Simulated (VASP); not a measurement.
# Si24BH10Cl3 in VASP: notebook, part 2 of 2

VASP 6.6.1. The steps go on from the part before.

### Step 3. Single point, PBEsol

Contents of INCAR:

```
ALGO = Normal
EDIFF = 1E-6
ENCUT = 520
GGA = PS
ISIF = 2
ISMEAR = 0
LASPH = T
LCHARG = F
LREAL = Auto
LWAVE = F
NBANDS = 90
NELM = 60
PREC = Accurate
SIGMA = 0.02
```

Contents of KPOINTS:

```
k-points
0
Gamma
  1 2 1
```

Contents of POSCAR:

```
Si24BH10Cl3
1.0
   11.5187690000      0.0000000000      0.0000000000
    3.8395900000      6.6503650000      0.0000000000
    0.0000000000      0.0000000000     18.8687650000
H Si B Cl
10 24 1 3
Direct
    0.1111111291      0.1666666416      0.0529976392
    0.4444444914      0.1666666416      0.0529976392
    0.7777778537      0.1666666416      0.0529976392
    0.1111111542      0.6666665664      0.0529976392
    0.4444445164      0.6666665664      0.0529976392
    0.7777777919      0.6666665664      0.0529976392
    0.4992826581      0.0285695597      0.4342667366
    0.0069779755      0.4921289283      0.4190257815
    0.3333332121      0.5011031725      0.4176591314
    0.6658582163      0.5014624009      0.4164956212
    0.1111111291      0.1666666416      0.1324940981
    0.4444444914      0.1666666416      0.1324940981
    0.7777778537      0.1666666416      0.1324940981
    0.1111111542      0.6666665664      0.1324940981
    0.4444445164      0.6666665664      0.1324940981
    0.7777777919      0.6666665664      0.1324940981
   -0.1112631193      0.3337765672      0.1728618169
    0.2226660171      0.3329346585      0.1720054280
    0.5555460536      0.3337010826      0.1728431617
   -0.1115305053      0.8338226548      0.1742465922
    0.2227735035      0.8333489966      0.1715305162
    0.5547926287      0.8337579967      0.1713253623
   -0.1097317070      0.3348652292      0.2971871768
    0.2210652207      0.3432274770      0.2969620428
    0.5599532765      0.3238542546      0.2964627521
   -0.1082126263      0.8343516484      0.2993189538
    0.2259581510      0.8287364678      0.2966375913
    0.5714003823      0.8237020073      0.2953613551
    0.0035247486      0.0024654286      0.3376444086
    0.3438088249     -0.0019263604      0.3144156494
    0.6702710380     -0.0019036549      0.3434808796
    0.0004360358      0.5009207765      0.3396260434
    0.3396354944      0.4970158781      0.3382525565
    0.6681064277      0.4929290347      0.3374025804
    0.6116982659      1.0067611327      0.4480206309
    1.0056191751     -0.0020236483      0.4476551592
    0.7210308921      0.7695323490      0.4928369716
    0.5960914481      1.2270219755      0.4935917110
```

Potentials or basis: VASP PAW PBE potentials, release 64 (H, Si, B, Cl).

Started as:

```console
cat potpaw_PBE.64/H/POTCAR potpaw_PBE.64/Si/POTCAR potpaw_PBE.64/B/POTCAR potpaw_PBE.64/Cl/POTCAR > POTCAR
mpirun -np 1 vasp_std > vasp.out
```

OUTCAR:

```text
EDIFF = 1E-6
   ENCUT = 520
   GGA = PS
   ISIF = 2
   ISMEAR = 0
   LASPH = T
   LREAL = Auto
   NELM = 60
   PREC = Accurate

 ion  position               nearest neighbor table
   1  0.111  0.167  0.053-  11 1.50
   2  0.444  0.167  0.053-  12 1.50
   3  0.778  0.167  0.053-  13 1.50
   4  0.111  0.667  0.053-  14 1.50
   5  0.444  0.667  0.053-  15 1.50
   6  0.778  0.667  0.053-  16 1.50
   7  0.499  0.029  0.434-  35 1.25
   8  0.007  0.492  0.419-  32 1.50
   9  0.333  0.501  0.418-  33 1.50
  10  0.666  0.501  0.416-  34 1.49
  11  0.111  0.167  0.132-   1 1.50  21 2.34  18 2.34  17 2.35
  12  0.444  0.167  0.132-   2 1.50  22 2.33  18 2.33  19 2.35
  13  0.778  0.167  0.132-   3 1.50  19 2.34  17 2.35  20 2.35
  14  0.111  0.667  0.132-   4 1.50  21 2.34  18 2.34  20 2.36
  15  0.444  0.667  0.132-   5 1.50  22 2.33  21 2.33  19 2.34
  16  0.778  0.667  0.132-   6 1.50  17 2.34  22 2.34  20 2.35
[... 11 lines left out ...]
  28  0.571  0.824  0.295-  30 2.30  31 2.33  34 2.34  22 2.35
  29  0.004  0.002  0.338-  36 2.08  23 2.34  26 2.35  27 2.35
  30  0.344  0.998  0.314-  28 2.30  24 2.32  27 2.33
  31  0.670  0.998  0.343-  35 2.08  28 2.33  25 2.34  26 2.36
[... 332 lines left out ...]
  band No.  band energies     occupation
      1     -16.8442      2.00000
      2     -16.3474      2.00000
      3     -15.5591      2.00000
      4     -11.9810      2.00000
      5     -11.9092      2.00000
      6     -11.6209      2.00000
[... 69 lines left out ...]
     76       1.6811      0.00000
     77       1.8901      0.00000
 [bands above 77 left out]

------------------------ aborting loop because EDIFF is reached ----------------------------------------

  FORCE on cell =-STRESS in cart. coord.  units (eV):
  Direction    XX          YY          ZZ          XY          YZ          ZX
  --------------------------------------------------------------------------------------
  -------------------------------------------------------------------------------------
  Total        9.2817991      0.0404347      0.3604802      0.9905465     -0.0305951     -0.4051497
  in kB       10.2883972      0.0448198      0.3995738      1.0979699     -0.0339131     -0.4490876
  external PRESSURE =       3.5775969 kB  Pullay stress =       0.0000000 kB

 VOLUME and BASIS-vectors are now :
 -----------------------------------------------------------------------------
  energy-cutoff  :      520.00
  volume of cell :     1445.42
      direct lattice vectors                 reciprocal lattice vectors
    11.518769000  0.000000000  0.000000000     0.086814832 -0.050122567  0.000000000
     3.839590000  6.650365000  0.000000000     0.000000000  0.150367687  0.000000000
     0.000000000  0.000000000 18.868765000     0.000000000  0.000000000  0.052997639

 POSITION                                       TOTAL-FORCE (eV/Angst)
 -----------------------------------------------------------------------------------
      1.91979      1.10839      1.00000         0.025695      0.002991     -0.108114
      5.75939      1.10839      1.00000        -0.026856      0.003007     -0.112012
      9.59898      1.10839      1.00000         0.022972     -0.013601     -0.104240
      3.83959      4.43358      1.00000         0.008511      0.029832     -0.106900
      7.67918      4.43358      1.00000        -0.017574      0.016906     -0.118530
     11.51877      4.43358      1.00000         0.037742      0.011474     -0.107082
[... 30 lines left out ...]
     11.26008      5.11767      9.29923        -0.034475      0.042927     -0.039232
      7.73791      1.50978      9.31347        -0.021877     -0.036616     -0.039609
 -----------------------------------------------------------------------------------
    total drift:                               -0.002937     -0.001278     -0.017892

  FREE ENERGIE OF THE ION-ELECTRON SYSTEM (eV)
  ---------------------------------------------------
  free  energy   TOTEN  =      -182.6440743538 eV

  energy  without entropy=     -182.6440743538  energy(sigma->0) =     -182.64407435
```

OSZICAR:

```text
N       E                     dE             d eps       ncg     rms          rms(c)
DAV:   1     0.678089069632E+03    0.67809E+03   -0.43566E+04   360   0.108E+03
DAV:   2    -0.887210990638E+02   -0.76681E+03   -0.73348E+03   480   0.200E+02
DAV:   3    -0.185283343283E+03   -0.96562E+02   -0.94721E+02   432   0.674E+01
[... 21 lines left out ...]
DAV:  25    -0.182644064932E+03   -0.24395E-04   -0.14517E-06   320   0.274E-03    0.373E-03
DAV:  26    -0.182644068179E+03   -0.32468E-05   -0.21646E-07   288   0.132E-03    0.860E-04
DAV:  27    -0.182644072067E+03   -0.38881E-05   -0.24053E-07   272   0.116E-03    0.154E-03
DAV:  28    -0.182644073865E+03   -0.17984E-05   -0.12541E-07   272   0.854E-04    0.264E-04
DAV:  29    -0.182644074354E+03   -0.48832E-06   -0.56710E-08   248   0.487E-04
   1 F= -.18264407E+03 E0= -.18264407E+03  d E =-.689282E-25
```

Run time: 29 min. Hardware: 1 thread of Intel Xeon 8259CL, shared host; peak memory 1.5 GiB.

What came out:

* Free energy: -182.6441 eV
* Largest force: 0.227 eV/Å
* Band gap on the k mesh: 0.47 eV

Forces in eV/Å, atoms in the order of the input:
```
H    0.026  0.003 -0.108
H   -0.027  0.003 -0.112
H    0.023 -0.014 -0.104
H    0.009  0.030 -0.107
H   -0.018  0.017 -0.119
H    0.038  0.011 -0.107
H   -0.141  0.002 -0.099
H   -0.002  0.000  0.013
H   -0.003  0.000  0.014
H    0.001 -0.016  0.067
Si  -0.051  0.043  0.141
Si   0.148  0.057  0.069
Si   0.006 -0.044  0.183
Si  -0.159  0.067  0.148
Si   0.009 -0.131  0.017
Si   0.103 -0.018  0.127
Si   0.010 -0.037 -0.005
Si  -0.012  0.000  0.000
Si  -0.038 -0.015 -0.016
Si   0.039 -0.011 -0.013
Si  -0.025  0.017  0.003
Si  -0.008  0.005 -0.006
Si  -0.011  0.018  0.035
Si  -0.020 -0.029  0.033
Si   0.045  0.006  0.017
Si  -0.043  0.030  0.055
Si   0.067  0.018  0.047
Si  -0.003 -0.015  0.034
Si  -0.063 -0.025 -0.029
Si   0.008  0.006 -0.035
Si  -0.030 -0.010  0.031
Si  -0.006  0.010 -0.042
Si  -0.012 -0.007 -0.012
Si  -0.014  0.010 -0.054
B    0.184  0.013  0.106
Cl   0.027  0.003 -0.092
Cl  -0.034  0.043 -0.039
Cl  -0.022 -0.037 -0.040
```

Caveat: the k points lie up to 0.57 Å⁻¹ apart; there is no dipole correction, which matters where the two faces differ; semilocal functionals underestimate gaps, and a narrow one can read as zero; the PAW data sets were made with another functional, which shifts forces and pressure a little.

### Step 4. Single point, PBEsol

Contents of INCAR:

```
SYSTEM = Si24BH10Cl3
ALGO = Normal
EDIFF = 1E-6
ENCUT = 520
GGA = PS
ISIF = 2
ISMEAR = 0
LASPH = .TRUE.
LCHARG = .FALSE.
LREAL = Auto
LWAVE = .FALSE.
NBANDS = 90
NELM = 100
PREC = Accurate
SIGMA = 0.02
```

Contents of KPOINTS:

```
k-points
0
G
  1 2 1
  0 0 0
```

Contents of POSCAR:

```
Si24BH10Cl3
1.0
   11.5187690000      0.0000000000      0.0000000000
    3.8395900000      6.6503650000      0.0000000000
    0.0000000000      0.0000000000     18.8687650000
H Si B Cl
10 24 1 3
Direct
    0.1111111291      0.1666666416      0.0529976392
    0.4444444046      0.1666666416      0.0529976392
    0.7777778537      0.1666666416      0.0529976392
    0.1111111040      0.6666667168      0.0529976392
    0.4444443795      0.6666667168      0.0529976392
    0.7777778286      0.6666667168      0.0529976392
    0.6221480690     -0.0108326385      0.4124771282
    0.0253948898      0.4650158300      0.4121660321
    0.3314256973      0.4690414737      0.4154602063
    0.6584768091      0.4820735403      0.4141238709
    0.1111111291      0.1666666416      0.1324940981
    0.4444444046      0.1666666416      0.1324940981
    0.7777778537      0.1666666416      0.1324940981
    0.1111111040      0.6666667168      0.1324940981
    0.4444443795      0.6666667168      0.1324940981
    0.7777778286      0.6666667168      0.1324940981
   -0.1116518362      0.3327346695      0.1740933230
    0.2219661569      0.3352188940      0.1684266564
    0.5550781953      0.3325767834      0.1714353854
   -0.1125395561      0.8340880538      0.1761414698
    0.2255632880      0.8394280615      0.1787057076
    0.5568188959      0.8298630226      0.1680213305
   -0.1075081216      0.3032920749      0.2982988023
    0.2149824371      0.3195986987      0.2900908989
    0.5505313082      0.3172932613      0.2943376527
   -0.1223778298      0.8288739039      0.3014900551
    0.1898555610      0.8185458994      0.3072103553
    0.5486063978      0.8029978806      0.2895729530
   -0.0204748799     -0.0056629974      0.3595692140
    0.3159446706     -0.0308620655      0.2971365641
    0.6475432822     -0.0154147930      0.3336309504
   -0.0035210726      0.4856964994      0.3339472933
    0.3298258508      0.4765933900      0.3357061260
    0.6667352807      0.4744231332      0.3345151630
    0.6831626669      0.7524444147      0.5358217138
    0.6834245891      0.5391018388      0.5820934226
    0.8101423072      0.6594672623      0.4756843916
    0.5857968445      1.0062294325      0.5558284816
```

Started as:

```console
cat potpaw_PBE.64/H/POTCAR potpaw_PBE.64/Si/POTCAR potpaw_PBE.64/B/POTCAR potpaw_PBE.64/Cl/POTCAR > POTCAR
mpirun -np 1 vasp_std > vasp.out
```

Wall time 13 min (1 thread of Intel Xeon Platinum 8488C (Sapphire Rapids), shared host); peak memory 1.6 GiB.

It converged, with:

* Free energy: -181.0677 eV
* Largest force: 2.106 eV/Å
* Band gap on the k mesh: 0.58 eV

Forces in eV/Å, atoms in the order of the input:
```
H   -0.084 -0.139 -0.126
H   -0.008 -0.036 -0.152
H   -0.019 -0.042 -0.114
H    0.094  0.217 -0.121
H   -0.202 -0.025 -0.157
H    0.061 -0.034 -0.145
H    0.246  0.191 -0.214
H    0.021 -0.021 -0.016
H   -0.026 -0.048  0.019
H    0.002  0.053  0.017
Si  -0.184  0.208  0.068
Si   0.002 -0.111 -0.178
Si   0.024 -0.156  0.173
Si   0.056  0.442  0.478
Si  -0.004 -0.161 -0.143
Si   0.389 -0.260 -0.041
Si  -0.001  0.001  0.020
Si   0.006 -0.001  0.001
Si   0.002  0.021 -0.005
Si   0.021 -0.007 -0.027
Si   0.022  0.010  0.045
Si  -0.006  0.001  0.020
Si  -0.028  0.001  0.028
Si  -0.033 -0.038 -0.004
Si   0.001 -0.025 -0.024
Si  -0.046  0.006 -0.068
Si  -0.073 -0.032  0.073
Si   0.017  0.043  0.010
Si  -0.072 -0.004  0.023
Si  -0.054 -0.050 -0.027
Si   0.021  0.032  0.111
Si  -0.002  0.006 -0.028
Si  -0.010 -0.044  0.001
Si  -0.030  0.045 -0.001
B   -0.723 -1.390  1.407
Cl   0.215  1.743 -0.410
Cl   0.657  0.108 -0.543
Cl  -0.251 -0.501  0.054
```

Levels at points of the mesh, in eV from the valence-band top:
```tsv
k point	band 63	band 64	band 65	band 66	band 67	band 68
(0.00, 0.00, 0.00)	-0.13	-0.04	0.00	0.58	1.35	1.46
(0.00, 0.50, 0.00)	-0.73	-0.71	-0.02	0.81	1.73	1.92
```

Caveat: the k points lie up to 0.57 Å⁻¹ apart; there is no dipole correction, which matters where the two faces differ; semilocal functionals underestimate gaps, and a narrow one can read as zero; the PAW data sets were made with another functional, which shifts forces and pressure a little.

### Step 5. The runs side by side

```csv
cell,gap on the mesh (eV),largest force (eV/Å)
"as given, atomic positions A",0.35,1.97
"as given, atomic positions B",0.47,0.23
"as given, atomic positions C",0.58,2.11
```

Alike in all rows: task single point; level PBEsol; potentials or basis VASP PAW PBE potentials, release 64 (H, Si, B, Cl); no spin polarisation; k mesh 1 × 2 × 1; cutoff (eV) 520; smearing gaussian 0.02 eV.

Caveats: all runs use coarse meshes; there is no dipole correction, which matters where the two faces differ; semilocal functionals underestimate gaps, and a narrow one can read as zero; the PAW data sets were made with another functional, which shifts forces and pressure a little.

Absolute energies hang on the potentials; compare differences alone.
